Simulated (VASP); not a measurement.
These are PBE GGA, VASP's PBE PAW potentials (set 64) (plane waves; VASP) values and carry that method's errors.

A VASP calculation is set up with these files.

INCAR:
```
# general
SYSTEM=MgO
PREC  =Accurate
ENCUT =520
LREAL =.FALSE.   # projection in real space or not
LASPH =.TRUE.

# electronic loop
EDIFF =1E-6
NELM  =100   # most electronic steps
ALGO  =Normal   # blocked Davidson

# smearing
ISMEAR=0
SIGMA =0.05

# functional
GGA   =PE   # PBE

# ions
ISIF  =2   # forces and stress, cell fixed

# output
LWAVE =.FALSE.
LCHARG=.FALSE.
```

KPOINTS:
```
Automatic
0
G
 10 10 10
```

### POSCAR
```
MgO
2.130990
  0.0000000000   0.9871421264   0.9682790628
  1.0000000000   0.0000000000   0.9682790628
  1.0000000000   0.9871421264   0.0000000000
Mg O
1 1
Direct
  0.0000000000   0.0000000000   0.0000000000
  0.4793360000   0.5206640000   0.5206640000
```

POTCAR, in this order: Mg O (PBE.64 set). Program: vasp_std.

Output

File OSZICAR:
```
       N       E                     dE             d eps       ncg     rms          rms(c)
DAV:   1     0.121960634362E+02    0.12196E+02   -0.48066E+03  3176   0.880E+02
DAV:   2    -0.131173526358E+02   -0.25313E+02   -0.24461E+02  3336   0.140E+02
DAV:   3    -0.134531106510E+02   -0.33576E+00   -0.33576E+00  3512   0.180E+01
DAV:   4    -0.134536516399E+02   -0.54099E-03   -0.54099E-03  3928   0.673E-01
DAV:   5    -0.134536519772E+02   -0.33729E-06   -0.33729E-06  3536   0.103E-02    0.726E+00
DAV:   6    -0.118946535633E+02    0.15590E+01   -0.10063E+01  2736   0.225E+01    0.226E+00
DAV:   7    -0.118806722773E+02    0.13981E-01   -0.41327E-02  3096   0.254E+00    0.132E+00
DAV:   8    -0.118753441010E+02    0.53282E-02   -0.23842E-02  2840   0.235E+00    0.152E-01
DAV:   9    -0.118752655329E+02    0.78568E-04   -0.44173E-04  4336   0.191E-01    0.698E-02
DAV:  10    -0.118753704201E+02   -0.10489E-03   -0.12555E-04  2776   0.121E-01    0.452E-03
DAV:  11    -0.118753706833E+02   -0.26318E-06   -0.17245E-06  4088   0.153E-02
   1 F= -.11875371E+02 E0= -.11875371E+02  d E =-.152616E-13
```

File OUTCAR:
```
------------------------ aborting loop because EDIFF is reached ----------------------------------------
  FORCE on cell =-STRESS in cart. coord.  units (eV):
  Direction    XX          YY          ZZ          XY          YZ          ZX
  --------------------------------------------------------------------------------------
  Total        0.5771874      0.5849394      1.1165657      0.0000000      0.0000000      0.0000000
  in kB       49.9888293     50.6602129     96.7031042      0.0000000      0.0000000      0.0000000
  external PRESSURE =      65.7840488 kB  Pullay stress =       0.0000000 kB
  volume of cell :       18.50
      direct lattice vectors                 reciprocal lattice vectors
     0.000000000  2.103590000  2.063393000    -0.234632729  0.237688903  0.242319325
     2.130990000  0.000000000  2.063393000     0.234632729 -0.237688903  0.242319325
     2.130990000  2.103590000  0.000000000     0.234632729  0.237688903 -0.242319325
  FREE ENERGIE OF THE ION-ELECTRON SYSTEM (eV)
  ---------------------------------------------------
  free  energy   TOTEN  =       -11.8753706833 eV

  energy  without entropy=      -11.8753706833  energy(sigma->0) =      -11.87537068
```
(Selected blocks of OUTCAR.)

OUTCAR:
```
 val. band max:        3.2717742323   @ k =   0.0000   0.0000   0.0000

 cond. band min:       8.0686336788   @ k =   0.0000   0.0000   0.0000


 Fermi energy:         3.5033142409

 k-point     1 :       0.0000    0.0000    0.0000
  band No.  band energies     occupation
      1     -14.0587      2.00000
      2       3.2139      2.00000
      3       3.2603      2.00000
      4       3.2718      2.00000
      5       8.0686      0.00000
      6      18.9790      0.00000
      7      19.1351      0.00000
      8      19.3351      0.00000

 k-point     2 :       0.1000    0.0000    0.0000
  band No.  band energies     occupation
      1     -13.9512      2.00000
      2       2.5931      2.00000
      3       3.1701      2.00000
      4       3.1952      2.00000
      5       8.6956      0.00000
      6      17.8744      0.00000
      7      19.2833      0.00000
      8      19.5008      0.00000

 k-point     3 :       0.2000    0.0000    0.0000
  band No.  band energies     occupation
      1     -13.6557      2.00000
      2       1.2673      2.00000
      3       3.0069      2.00000
      4       3.0129      2.00000
      5       9.8915      0.00000
      6      16.3544      0.00000
      7      19.7058      0.00000
      8      20.0348      0.00000

 k-point     4 :       0.3000    0.0000    0.0000
  band No.  band energies     occupation
      1     -13.2565      2.00000
      2      -0.0637      2.00000
      3       2.7905      2.00000
      4       2.8236      2.00000
      5      10.8226      0.00000
      6      15.6671      0.00000
      7      19.7361      0.00000
      8      20.2624      0.00000

 k-point     5 :       0.4000    0.0000    0.0000
  band No.  band energies     occupation
      1     -12.8985      2.00000
      2      -1.0381      2.00000
      3       2.6227      2.00000
      4       2.6781      2.00000
      5      11.1686      0.00000
      6      15.7634      0.00000
      7      19.5022      0.00000
...
```

The compound is MgO in the rock salt structure. The cell was not relaxed at this level, atoms are displaced from their ideal sites.
